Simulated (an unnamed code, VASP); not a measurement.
# InH in two plane-wave programs, part 2 of 2

One calculation is typed for both programs; each brings its own data sets. How far apart do they land? The cell is generated by rule, not measured, and may not be a known phase. The cell is taken from a series of runs on this material, whose earlier steps may have relaxed, scaled, displaced or heated it; both programs get it as it stands.

VASP 6.6.1 and the unnamed code.

So far. Step 3 (unnamed code: single point, PBEsol, pair 1): The run ends at a pressure of -0.03 GPa, with forces up to 0.25 eV/Å.

## Step 5: VASP: single point, PBEsol, pair 2

Level of this step: PBEsol; plane waves and PAW (In_d, H); invented cell (VASP).

A single point takes one fixed geometry, so differences don't come from the geometry; what else differs is listed under the comparison.

File INCAR:

```
SYSTEM = InH
PREC = Accurate
ENCUT = 500
EDIFF = 1E-06
NELM = 120
ISMEAR = 1
SIGMA = 0.2
LREAL = .FALSE.
ALGO = Normal
GGA = PS
NBANDS = 54
LORBIT = 11
LWAVE = .FALSE.
LCHARG = .FALSE.
ISIF = 2
LASPH = .TRUE.
GGA_COMPAT = .FALSE.
KPAR = 2
```

File POSCAR:

```
InH
1.0
   -3.2601836778      0.0000000000      0.0000000000
    0.0000000000      0.0000000000     -6.8269828696
   -1.6300918388     -8.4702056579      0.0000000000
In H
6 6
Direct
    0.7777777778      0.9603661529      0.4444444444
    0.4444444445      0.9603661529      0.1111111111
    0.1111111112      0.9603661529      0.7777777778
    0.2222222223      0.4603661529      0.5555555556
    0.8888888889      0.4603661529      0.2222222222
    0.5555555556      0.4603661529      0.8888888889
    0.7777777778      0.6646338471      0.4444444444
    0.4444444445      0.6646338471      0.1111111111
    0.1111111112      0.6646338471      0.7777777778
    0.2222222223      0.1646338471      0.5555555556
    0.8888888889      0.1646338471      0.2222222222
    0.5555555556      0.1646338471      0.8888888889
```

File KPOINTS:

```
Automatic mesh
0
Gamma
12 6 12
0 0 0
```

The projector-augmented-wave data sets are In_d and H (PBE family, release 64).

Launch:

```
$ mpirun -np 2 vasp_std
```

Numbers of over 12 decimals in the logs are rounded to 6 here.

The program printed:

```text
[banner, memory and clock lines left out]
running    2 mpi-ranks, on    1 nodes
[...]
[... a notice as in an earlier step ...]

 LDA part: xc-table for (Slater+PW92), standard interpolation
 POSCAR, INCAR and KPOINTS ok, starting setup
[...]
entering main loop
       N       E                     dE             d eps       ncg     rms          rms(c)
DAV:   1     0.870375074763E+03    0.87038E+03   -0.38141E+04 18594   0.202E+03
DAV:   2     0.823401864179E+02   -0.78803E+03   -0.77020E+03 18576   0.518E+02
DAV:   3    -0.273112832487E+02   -0.10965E+03   -0.10701E+03 20284   0.208E+02
DAV:   4    -0.337971485678E+02   -0.64859E+01   -0.64296E+01 22136   0.536E+01
[...]
DAV:  12    -0.326613751828E+02   -0.10456E-04   -0.11239E-04 22344   0.641E-02    0.359E-02
DAV:  13    -0.326613767162E+02   -0.15334E-05   -0.51938E-06 19908   0.103E-02    0.176E-02
DAV:  14    -0.326613775210E+02   -0.80480E-06   -0.10054E-06 11762   0.874E-03
   1 F= -.32661378E+02 E0= -.32661748E+02  d E =0.111076E-02
```

Parts of OUTCAR (step 5):

```text
  Total       -0.5120922     -0.5712393      1.4107473      0.0000000      0.0000000      0.0000000
  in kB       -4.3520506     -4.8547163     11.9893313      0.0000000      0.0000000      0.0000000
  external PRESSURE =       0.9275215 kB  Pullay stress =       0.0000000 kB

 POSITION                                       TOTAL-FORCE (eV/Angst)
 -----------------------------------------------------------------------------------
     -3.26018     -3.76454     -6.55640        -0.000000      0.003575     -0.010164
     -1.63009     -0.94113     -6.55640        -0.000000      0.003575     -0.010164
     -1.63009     -6.58794     -6.55640        -0.000000      0.003575     -0.010164
     -1.63009     -4.70567     -3.14291         0.000000     -0.003575     -0.010164
     -3.26018     -1.88227     -3.14291         0.000000     -0.003575     -0.010164
     -3.26018     -7.52907     -3.14291         0.000000     -0.003575     -0.010164
     -3.26018     -3.76454     -4.53744        -0.000000      0.003862      0.010164
     -1.63009     -0.94113     -4.53744        -0.000000      0.003862      0.010164
     -1.63009     -6.58794     -4.53744        -0.000000      0.003862      0.010164
     -1.63009     -4.70567     -1.12395         0.000000     -0.003862      0.010164
     -3.26018     -1.88227     -1.12395         0.000000     -0.003862      0.010164
     -3.26018     -7.52907     -1.12395         0.000000     -0.003862      0.010164
 -----------------------------------------------------------------------------------
    total drift:                                0.000000     -0.000003     -0.000219

  FREE ENERGIE OF THE ION-ELECTRON SYSTEM (eV)
  ---------------------------------------------------
  free  energy   TOTEN  =       -32.6613775210 eV

  energy  without entropy=      -32.6624882819  energy(sigma->0) =      -32.66174777

[... 3 further parts left out ...]
[key lines of the parts left out:]
E-fermi :   6.1274
```

The run ends at a pressure of 0.09 GPa, with forces up to 0.011 eV/Å.

## Step 6: unnamed code: single point, PBEsol, pair 2

The same cell, functional, mesh and smearing now go to the unnamed code, which takes its cutoff from its data sets.

The cell is taken from a series of runs on this material, whose earlier steps may have relaxed, scaled, displaced or heated it; both programs get it as it stands.

File input.yaml:

```yaml
crystal:
  lattice:
    - [-3.2601836778, 0.0, 0.0]
    - [0.0, 0.0, -6.8269828696]
    - [-1.6300918388, -8.4702056579, 0.0]
  atoms:
    - { symbol: In, position: [0.7777777778, 0.9603661529, 0.4444444444] }
    - { symbol: In, position: [0.4444444444, 0.9603661529, 0.1111111111] }
    - { symbol: In, position: [0.1111111111, 0.9603661529, 0.7777777778] }
    - { symbol: In, position: [0.2222222222, 0.4603661529, 0.5555555556] }
    - { symbol: In, position: [0.8888888889, 0.4603661529, 0.2222222222] }
    - { symbol: In, position: [0.5555555556, 0.4603661529, 0.8888888889] }
    - { symbol: H, position: [0.7777777778, 0.6646338471, 0.4444444444] }
    - { symbol: H, position: [0.4444444444, 0.6646338471, 0.1111111111] }
    - { symbol: H, position: [0.1111111111, 0.6646338471, 0.7777777778] }
    - { symbol: H, position: [0.2222222222, 0.1646338471, 0.5555555556] }
    - { symbol: H, position: [0.8888888889, 0.1646338471, 0.2222222222] }
    - { symbol: H, position: [0.5555555556, 0.1646338471, 0.8888888889] }
kpoints:
  mp_grid: { grid: [12, 6, 12] }
hamiltonian:
  xc: pbesol
scf:
  occupations: { method: methfessel_paxton, width: 0.2 }
output:
  forces: true
  stress: true
  eigenvalues: true
```

Launch:

```
$ dft run input.yaml --threads 4 --pin off --max-ram 7168MiB --backend cpu --events-out ev --progress --plain --runs-dir out
```

The program printed:

```text
[...]
Crystal: 12 atoms, lattice volume = 188.523 Å³
Basis set: ecut = 420 eV, 3711 PW (Γ), exchange–correlation on 48×96×120 points (8 copies of the dense FFT grid, shifted against one another)
Bands: 54, of which v1, the nominal top of the filled ones, is band 42 counted from 1 (41 counted from 0)
Symmetry: 12 space group operations
[...]
k-point 0: bands = [... 38 lower, 4.1957, 8.0343, 8.0343, 9.9081, 9.9081, 10.5318, 10.9946, 10.9946, ... 8 higher]
  k-point 1: bands = [... 38 lower, 4.4511, 7.5143, 8.6110, 9.4559, 10.2880, 10.4117, 10.5370, 11.6653, ... 8 higher]
  k-point 2: bands = [... 38 lower, 4.7234, 7.0904, 8.9323, 9.2062, 9.9338, 10.5512, 10.6200, 12.3909, ... 8 higher]
  k-point 171: bands = [... 38 lower, 5.7350, 5.7350, 6.9044, 6.9044, 9.3655, 9.3655, 9.7964, 9.7964, ... 8 higher]
[key lines of the parts left out:]
SCF converged after 7 iterations
Free energy (F): -33241.316116 eV
Fermi energy:    8.480534 eV
P = ⅓ Tr σ = 0.1705 GPa (1.705 kbar)
```

It took 35 s on 4 threads of Arm Neoverse V2, shared host; peak memory 1.3 GiB.

The run ends at a pressure of 0.17 GPa, with forces up to 0.011 eV/Å.

## Step 7: Comparison

The two programs side by side:

```
      quantity  unnamed  VASP  difference
pressure (GPa)    0.17  0.09       +0.08
```

## Step 8: unnamed code: single point, PBEsol, pair 3

A single point takes one fixed geometry, so differences don't come from the geometry; what else differs is listed under the comparison.

The cell is taken from a series of runs on this material, whose earlier steps may have relaxed, scaled, displaced or heated it; both programs get it as it stands.

File input.yaml:

```yaml
crystal:
  lattice:
    - [-3.2601836778, 0.0, 0.0]
    - [0.0, 0.0, -6.8269828696]
    - [-1.6300918388, -8.4702056579, 0.0]
  atoms:
    - { symbol: In, position: [0.777760845, 0.9603661529, 0.4444444444] }
    - { symbol: In, position: [0.44445383, 0.9603661529, 0.1111111111] }
    - { symbol: In, position: [0.1111186578, 0.9603661529, 0.7777777778] }
    - { symbol: In, position: [0.2222128367, 0.4603661529, 0.5555555556] }
    - { symbol: In, position: [0.8889058217, 0.4603661529, 0.2222222222] }
    - { symbol: In, position: [0.555548008, 0.4603661529, 0.8888888889] }
    - { symbol: H, position: [0.7729050071, 0.6646338471, 0.4444444444] }
    - { symbol: H, position: [0.437047791, 0.6646338471, 0.1111111111] }
    - { symbol: H, position: [0.1233803585, 0.6646338471, 0.7777777778] }
    - { symbol: H, position: [0.2296188699, 0.1646338471, 0.5555555556] }
    - { symbol: H, position: [0.8937616662, 0.1646338471, 0.2222222222] }
    - { symbol: H, position: [0.5432863989, 0.1646338471, 0.8888888889] }
kpoints:
  mp_grid: { grid: [12, 6, 12] }
hamiltonian:
  xc: pbesol
scf:
  occupations: { method: methfessel_paxton, width: 0.2 }
output:
  forces: true
  stress: true
  eigenvalues: true
```

The program printed:

```text
[...]
Crystal: 12 atoms, lattice volume = 188.523 Å³
Basis set: ecut = 420 eV, 3711 PW (Γ), exchange–correlation on 48×96×120 points (8 copies of the dense FFT grid, shifted against one another)
Bands: 54, of which v1, the nominal top of the filled ones, is band 42 counted from 1 (41 counted from 0)
Symmetry: 2 space group operations
[...]
k-point 0: bands = [... 38 lower, 4.1963, 8.0340, 8.0341, 9.9079, 9.9086, 10.5291, 10.9947, 10.9948, ... 8 higher]
  k-point 1: bands = [... 38 lower, 4.4514, 7.5141, 8.6107, 9.4560, 10.2880, 10.4121, 10.5343, 11.6654, ... 8 higher]
  k-point 2: bands = [... 38 lower, 4.7236, 7.0902, 8.9323, 9.2057, 9.9343, 10.5485, 10.6199, 12.3909, ... 8 higher]
  k-point 295: bands = [... 38 lower, 6.4096, 6.4096, 6.4999, 6.4999, 9.5455, 9.5455, 9.5796, 9.5796, ... 8 higher]
[key lines of the parts left out:]
SCF converged after 7 iterations
Free energy (F): -33241.319035 eV
Fermi energy:    8.480099 eV
P = ⅓ Tr σ = 0.1702 GPa (1.702 kbar)
```

Run time: 60 s. Hardware: 4 threads of Arm Neoverse V2, shared host; peak memory 2 GiB.

The run ends at a pressure of 0.17 GPa, with forces up to 0.049 eV/Å.

## Step 9: VASP: single point, PBEsol, pair 3

The same cell, functional, mesh and smearing now go to VASP, with its own data sets.

INCAR is that of step 5.

File POSCAR:

```
InH
1.0
   -3.2601836778      0.0000000000      0.0000000000
    0.0000000000      0.0000000000     -6.8269828696
   -1.6300918388     -8.4702056579      0.0000000000
In H
6 6
Direct
    0.7777608450      0.9603661529      0.4444444444
    0.4444538300      0.9603661529      0.1111111111
    0.1111186582      0.9603661529      0.7777777778
    0.2222128367      0.4603661529      0.5555555556
    0.8889058217      0.4603661529      0.2222222222
    0.5555480084      0.4603661529      0.8888888888
    0.7729050038      0.6646338471      0.4444444444
    0.4370477939      0.6646338471      0.1111111111
    0.1233803131      0.6646338471      0.7777777778
    0.2296188728      0.1646338471      0.5555555556
    0.8937616629      0.1646338471      0.2222222222
    0.5432863535      0.1646338471      0.8888888888
```

KPOINTS is that of step 5.

Launch:

```
$ mpirun -np 2 vasp_std
```

The program printed:

```text
[... set-up lines as in an earlier step ...]
 entering main loop
       N       E                     dE             d eps       ncg     rms          rms(c)
DAV:   1     0.869388835228E+03    0.86939E+03   -0.38061E+04 32004   0.201E+03
DAV:   2     0.823968749578E+02   -0.78699E+03   -0.76905E+03 31968   0.518E+02
DAV:   3    -0.272548320411E+02   -0.10965E+03   -0.10702E+03 34840   0.207E+02
DAV:   4    -0.337977193626E+02   -0.65429E+01   -0.64838E+01 37948   0.537E+01
[...]
DAV:  13    -0.326642957525E+02   -0.13026E-05   -0.51931E-06 34072   0.187E-02    0.153E-02
DAV:  14    -0.326642967969E+02   -0.10444E-05   -0.14445E-06 20144   0.143E-02    0.777E-03
DAV:  15    -0.326642964788E+02    0.31812E-06   -0.49185E-07 19506   0.883E-03
   1 F= -.32664296E+02 E0= -.32664665E+02  d E =0.110489E-02
```

Parts of OUTCAR (step 9):

```text
  Total       -0.4965067     -0.5672699      1.4015366     -0.0002944      0.0000000      0.0000000
  in kB       -4.2195955     -4.8209819     11.9110535     -0.0025022      0.0000000      0.0000000
  external PRESSURE =       0.9568254 kB  Pullay stress =       0.0000000 kB

 POSITION                                       TOTAL-FORCE (eV/Angst)
 -----------------------------------------------------------------------------------
     -3.26013     -3.76454     -6.55640         0.005830      0.003729     -0.009213
     -1.63012     -0.94113     -6.55640        -0.003937      0.002453     -0.009981
     -1.63012     -6.58794     -6.55640        -0.001009      0.003608     -0.009760
     -1.63006     -4.70567     -3.14291         0.003937     -0.002453     -0.009981
     -3.26024     -1.88227     -3.14291        -0.005830     -0.003729     -0.009213
     -3.26016     -7.52907     -3.14291         0.001009     -0.003608     -0.009760
     -3.24430     -3.76454     -4.53744         0.021845      0.003088      0.010122
     -1.60598     -0.94113     -4.53744         0.026419      0.003536      0.009743
     -1.67009     -6.58794     -4.53744        -0.048082      0.002380      0.009089
     -1.65421     -4.70567     -1.12395        -0.026419     -0.003536      0.009743
     -3.27607     -1.88227     -1.12395        -0.021845     -0.003088      0.010122
     -3.22018     -7.52907     -1.12395         0.048082     -0.002380      0.009089
 -----------------------------------------------------------------------------------
    total drift:                               -0.000002     -0.000003     -0.000090

  FREE ENERGIE OF THE ION-ELECTRON SYSTEM (eV)
  ---------------------------------------------------
  free  energy   TOTEN  =       -32.6642964788 eV

  energy  without entropy=      -32.6654013671  energy(sigma->0) =      -32.66466477

[... 1 part as in an earlier step ...]

[... 2 further parts left out ...]
[key lines of the parts left out:]
E-fermi :   6.1270
```

The run ends at a pressure of 0.10 GPa, with forces up to 0.049 eV/Å.

## Step 10: Side by side

Both answers:

```
      quantity  unnamed  VASP  difference
pressure (GPa)    0.17  0.10       +0.07
```

## Step 11: Results

```
r.m.s. force difference (single point, PBEsol, pair 1) : 0.82 meV/Å
difference in pressure (single point, PBEsol, pair 2)  : 0.078 GPa
difference in pressure (single point, PBEsol, pair 3)  : 0.074 GPa
```

The difference in pressure is 0.078 GPa (single point, PBEsol, pair 2), within the 1 GPa picked in this series as the mark of a large difference. 1 further pair of this series is not shown here. How closely two codes agree says nothing of how well the functional describes the real material.

[Lines on the potential files, build, host, timing and source positions are cut from VASP's logs without a mark.]

[Logs are printed without paths, hosts, clocks, repeated set-up lines and the standing remarks that a program may print on its own settings, such as how far it seeks lower states.]

[Hosts, paths, dates, database ids (printed as entryN), source tags and the programs' standing remarks are cut or masked in the printed files.]

[VASP runs that did not converge can be left out without a line of their own.]
